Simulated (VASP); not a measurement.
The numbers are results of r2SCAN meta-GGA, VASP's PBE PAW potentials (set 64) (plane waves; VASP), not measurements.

Gaps are without spin-orbit coupling.

The volume per atom comes out as 5.65 Å³/atom and the band gap (over mesh and band path) is 4.33 eV. The smallest direct gap (over mesh and band path) is 5.84 eV.

Question: Which relaxed crystal gives these values?
A. C, Fd-3m (227)
B. NaHF2, R-3m (166)
C. InCl, Cmcm (63)
D. GaN, F-43m (216)

Answer: A, C, Fd-3m (227)
